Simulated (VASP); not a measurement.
Calculation: PBE GGA, VASP's PBE PAW potentials (set 64) (plane waves; VASP).

VASP input:

INCAR:
```
GGA = PE   ! PBE
ISMEAR = 0   ! Gaussian
LASPH = .TRUE.   ! aspherical one-centre terms
NUPDOWN = 1
LORBIT = 11   ! lm-projected
ISYM = 0
SIGMA = 0.05
PREC = Normal
ENCUT = 400   ! plane-wave cut-off (eV)
NELM = 100   ! most electronic steps
LREAL = Auto
SYSTEM = Al36N35O
EDIFF = 1E-6
ISPIN = 2   ! spin-polarised
LHYPERFINE = .TRUE.
ALGO = Fast
NELMIN = 4
LWAVE = .TRUE.
LCHARG = .FALSE.
```

### POSCAR
```
Al36N35O
1
    9.3857700000     0.0000000000     0.0000000000
   -4.6928850000     8.1283140000     0.0000000000
    0.0000000000     0.0000000000    10.0339200000
Al N O
36 35 1
Direct
  0.2213544697   0.1104447568   0.2489762945
  0.1104091285   0.2218574379   0.5002184498
  0.2213362619   0.1107820511   0.7499486137
  0.1108348914   0.2219242468   0.9993982095
  0.2211951101   0.4434207738   0.2490482347
  0.1108546622   0.5555170138   0.4995492165
  0.2213814770   0.4440706984   0.7500500548
  0.1111186035   0.5557389281   0.9996555010
  0.2219995006   0.7773706177   0.2493231835
  0.1108766524   0.8887364080   0.4994325375
  0.2219064167   0.7778397557   0.7497070024
  0.1110666644   0.8885281806   0.9996192981
  0.5561787144   0.1107965195   0.2489613140
  0.4410409114   0.2158138945   0.5013419453
  0.5558655537   0.1110972910   0.7499031113
  0.4437681285   0.2210676968   0.9991210480
  0.5553332059   0.4442107582   0.2410247588
  0.4410226859   0.5587789671   0.5014728816
  0.5552714338   0.4446078498   0.7516341788
  0.4437051303   0.5561090785   0.9992325638
  0.5559485304   0.7784615791   0.2491139903
  0.4442323394   0.8889507386   0.4994102108
  0.5556891573   0.7786632525   0.7501423006
  0.4439805656   0.8888216331   0.9995797662
  0.8888927319   0.1108373698   0.2492896207
  0.7778988294   0.2218328640   0.5002340718
  0.8887829379   0.1112037432   0.7499900852
  0.7779388529   0.2220204498   0.9994575951
  0.8889156587   0.4435476833   0.2490543716
  0.7838487265   0.5585393266   0.5014357765
  0.8889606096   0.4441310715   0.7501011746
  0.7786928232   0.5559954452   0.9991871438
  0.8888961213   0.7783034038   0.2490703598
  0.7778212057   0.8892799241   0.5003692753
  0.8887165547   0.7784739272   0.7500516662
  0.7777816967   0.8890662053   0.9995600097
  0.2227011033   0.1121283088   0.4405163638
  0.1110139773   0.2217439379   0.1907065643
  0.2221675289   0.1108732997   0.9409183689
  0.1109787389   0.2222622501   0.6910454700
  0.2226847112   0.4439379382   0.4405811307
  0.1109141328   0.5551709312   0.1910792413
  0.2221077627   0.4444040278   0.9409902898
  0.1108718254   0.5555093927   0.6905069434
  0.2220182126   0.7776788312   0.4407486896
  0.1109036913   0.8884484749   0.1910389852
  0.2220426001   0.7776507363   0.9408236181
  0.1106366464   0.8888474098   0.6904026550
  0.5558844280   0.1123089727   0.4404837145
  0.4444447846   0.2220954178   0.1916924696
  0.5555236850   0.1112197874   0.9409068569
  0.4448546622   0.2236494652   0.6901560085
  0.4442643808   0.5553141744   0.1917550310
  0.5553310591   0.4444337664   0.9424530846
  0.4448669278   0.5552053882   0.6903507090
  0.5558199482   0.7770711268   0.4406197830
  0.4442243517   0.8887538584   0.1910484778
  0.5553500575   0.7777922588   0.9410980579
  0.4442235233   0.8890937366   0.6904283641
  0.8887204536   0.1109362967   0.4407648315
  0.7778434017   0.2219290871   0.1907392519
  0.8888497326   0.1110097543   0.9409222106
  0.7777375274   0.2223623591   0.6910224825
  0.8874905086   0.4438319860   0.4405741876
  0.7774965788   0.5552169763   0.1917315414
  0.8887885984   0.4444437469   0.9410382190
  0.7762720136   0.5549544665   0.6903217353
  0.8874719697   0.7768774563   0.4405879154
  0.7776374201   0.8887356956   0.1908140507
  0.8886955313   0.7776329042   0.9410380310
  0.7774591160   0.8890240241   0.6911619184
  0.5552804653   0.4443682148   0.4389339318
```

File KPOINTS:
```
Automatic mesh
0
Gamma
1 1 1
0 0 0
```

POTCAR, in this order: Al N O (PBE.64 set). Program: vasp_gam. Read from the step before: WAVECAR. The INCAR's line for the spin-polarised start is left out here.

Output

### OSZICAR
```
       N       E                     dE             d eps       ncg     rms          rms(c)
DAV:   1    -0.530049025824E+03   -0.53005E+03   -0.67117E-06   762   0.602E-03    0.215E-03
RMM:   2    -0.530049025714E+03    0.11004E-06   -0.83846E-07   454   0.232E-03    0.147E-03
RMM:   3    -0.530049025689E+03    0.24471E-07   -0.48021E-07   555   0.130E-03    0.723E-04
RMM:   4    -0.530049025690E+03   -0.61846E-09   -0.69853E-08   314   0.597E-04
   1 F= -.53004903E+03 E0= -.53004903E+03  d E =-.745442E-13  mag=     1.0000
```

File OUTCAR:
```
------------------------ aborting loop because EDIFF is reached ----------------------------------------
  FORCE on cell =-STRESS in cart. coord.  units (eV):
  Direction    XX          YY          ZZ          XY          YZ          ZX
  --------------------------------------------------------------------------------------
  Total       -4.9844947     -5.1351118    -16.5251261     -0.1002385      0.0127649     -0.0100848
  in kB      -10.4325557    -10.7477974    -34.5871161     -0.2097993      0.0267170     -0.0211075
  external PRESSURE =     -18.5891564 kB  Pullay stress =       0.0000000 kB
  volume of cell :      765.49
      direct lattice vectors                 reciprocal lattice vectors
     9.385770000  0.000000000  0.000000000     0.106544269  0.061513372  0.000000000
    -4.692885000  8.128314000  0.000000000     0.000000000  0.123026743  0.000000000
     0.000000000  0.000000000 10.033920000     0.000000000  0.000000000  0.099661947
 POSITION                                       TOTAL-FORCE (eV/Angst)
 -----------------------------------------------------------------------------------
      1.55928      0.89773      2.49821        -0.006659      0.013009      0.003353
     -0.00488      1.80333      5.01915        -0.003373      0.002847      0.005921
      1.55752      0.90047      7.52492        -0.004926      0.004049     -0.001061
     -0.00119      1.80387     10.02788        -0.006278      0.002763      0.004015
     -0.00484      3.60426      2.49893         0.001809      0.009223      0.001131
     -1.56652      4.51542      5.01244         0.006237      0.006110     -0.000824
     -0.00614      3.60955      7.52594        -0.005485     -0.003793     -0.001118
     -1.56509      4.51722     10.03046         0.000970     -0.009934     -0.004369
     -1.56447      6.31871      2.50169         0.000621      0.004718      0.015700
     -3.13008      7.22393      5.01127         0.006039     -0.003413     -0.001342
     -1.56755      6.32253      7.52250         0.008025     -0.003264     -0.003141
     -3.12731      7.22224     10.03010        -0.008968      0.006141     -0.002633
      4.70021      0.90059      2.49806        -0.006000     -0.000684      0.002879
      3.12672      1.75420      5.03042         0.001044     -0.000250     -0.006526
      4.69586      0.90303      7.52447         0.004452     -0.006105      0.006021
      3.12766      1.79691     10.02510         0.005464      0.007204      0.000948
      3.12760      3.61068      2.41842         0.001444      0.005593     -0.003863
      1.51705      4.54193      5.03174        -0.001809     -0.003804     -0.006174
      3.12516      3.61391      7.54184         0.005664     -0.006371      0.002950
      1.55476      4.52023     10.02622         0.007227     -0.003175     -0.002287
      1.56477      6.32758      2.49959         0.003887     -0.007204     -0.009468
     -0.00228      7.22567      5.01104        -0.005380     -0.012234      0.004739
      1.56139      6.32922      7.52687        -0.000108      0.001765     -0.004348
     -0.00404      7.22462     10.02970         0.012607     -0.000249      0.003853
      7.82280      0.90092      2.50135        -0.005950      0.000945      0.015800
      6.26014      1.80313      5.01931         0.003014      0.001423      0.001564
      7.82005      0.90390      7.52534        -0.000573      0.000984      0.003778
      6.25964      1.80465     10.02848        -0.008731     -0.000712     -0.002100
      6.26164      3.60529      2.49899        -0.006207      0.005008     -0.000242
      4.73586      4.53998      5.03137         0.003257      0.006686     -0.002314
      6.25932      3.61004      7.52646         0.003327     -0.006773     -0.006086
      4.69941      4.51931     10.02576        -0.005612     -0.006057      0.002284
      4.69049      6.32629      2.49915        -0.008316     -0.003758     -0.001533
      3.12716      7.22835      5.02067        -0.001154      0.006418     -0.007566
      4.68800      6.32768      7.52596         0.010608      0.000326      0.000972
      3.12779      7.22661     10.02951        -0.006426     -0.000214      0.000806
      1.56402      0.91141      4.42011         0.009786     -0.001144     -0.002368
      0.00133      1.80240      1.91353        -0.006827      0.013783     -0.000746
      1.56490      0.90121      9.44110        -0.004315     -0.002156     -0.002035
     -0.00143      1.80662      6.93389        -0.001759     -0.003958      0.004965
      0.00672      3.60847      4.42076         0.007870     -0.005445      0.000754
     -1.56434      4.51260      1.91727        -0.000089      0.005176     -0.003068
     -0.00088      3.61226      9.44182        -0.004312     -0.000728      0.000105
     -1.56632      4.51535      6.92849        -0.002827     -0.000946      0.002065
     -1.56575      6.32122      4.42244        -0.000411     -0.001754      0.007185
     -3.12847      7.22159      1.91687        -0.005936      0.006806     -0.000244
     -1.56538      6.32099      9.44015         0.000164      0.003431      0.003901
     -3.13285      7.22483      6.92745         0.005454      0.004791      0.007236
      4.69035      0.91288      4.41978         0.000490     -0.001295      0.003985
      3.12919      1.80526      1.92343        -0.008000     -0.001542     -0.007334
      4.69208      0.90403      9.44098        -0.002714     -0.014662     -0.001076
      3.12574      1.81789      6.92497         0.007764     -0.009308      0.006442
      1.56374      4.51377      1.92405         0.001768      0.006749      0.000796
      3.12653      3.61250      9.45650         0.002906     -0.000699     -0.007188
      1.56990      4.51288      6.92692         0.003848     -0.009029     -0.005991
      1.57009      6.31628      4.42114        -0.001601     -0.001915     -0.003698
     -0.00143      7.22407      1.91697         0.006199     -0.000891     -0.001001
      1.56230      6.32214      9.44290        -0.006394      0.000731     -0.007446
     -0.00303      7.22683      6.92770         0.005982      0.003924      0.004564
      7.82071      0.90173      4.42260         0.000236      0.002658      0.008100
      6.25917      1.80391      1.91386        -0.008972      0.003101     -0.002160
      7.82158      0.90232      9.44114        -0.000945      0.002536      0.001956
      6.25614      1.80743      6.93366        -0.004103     -0.008571      0.008244
      6.24693      3.60761      4.42069        -0.002887      0.005814     -0.001248
      4.69183      4.51298      1.92382        -0.001628      0.004822     -0.001706
      6.25624      3.61258      9.44230         0.002580      0.003537     -0.004499
      4.68157      4.51084      6.92663         0.000176     -0.000212     -0.003829
      4.68381      6.31470      4.42082        -0.004261     -0.001634      0.000538
      3.12799      7.22392      1.91461         0.001143     -0.007112     -0.002455
      4.69175      6.32084      9.44230         0.005762      0.003104     -0.007411
      3.12496      7.22627      6.93506         0.009623     -0.005937     -0.002278
      3.12637      3.61196      4.40423         0.002492      0.000755     -0.002772
 -----------------------------------------------------------------------------------
    total drift:                               -0.004774     -0.012587     -0.064252
  FREE ENERGIE OF THE ION-ELECTRON SYSTEM (eV)
  ---------------------------------------------------
  free  energy   TOTEN  =      -530.0490256897 eV

  energy  without entropy=     -530.0490256897  energy(sigma->0) =     -530.04902569

 total charge

# of ion       s       p       d       tot
------------------------------------------
    1        0.362   0.431   0.000   0.793
    2        0.361   0.431   0.000   0.792
    3        0.362   0.429   0.000   0.792
    4        0.362   0.431   0.000   0.793
    5        0.362   0.431   0.000   0.793
    6        0.363   0.427   0.000   0.791
    7        0.362   0.429   0.000   0.792
    8        0.362   0.431   0.000   0.793
    9        0.361   0.432   0.000   0.793
   10        0.363   0.427   0.000   0.791
   11        0.362   0.430   0.000   0.791
   12        0.362   0.431   0.000   0.793
...
```
(Selected blocks of OUTCAR.)

At this cut-off the stress carries a Pulay error, which pulls relaxed volumes low.  The supercell is sampled at Γ alone, which is coarse: total energies, pressure and levels can be off, energies of defects by several tenths of an eV. The run has a spin-polarised start.

The cell is a supercell of wurtzite AlN, the stable phase, with one N replaced by O (neutral).
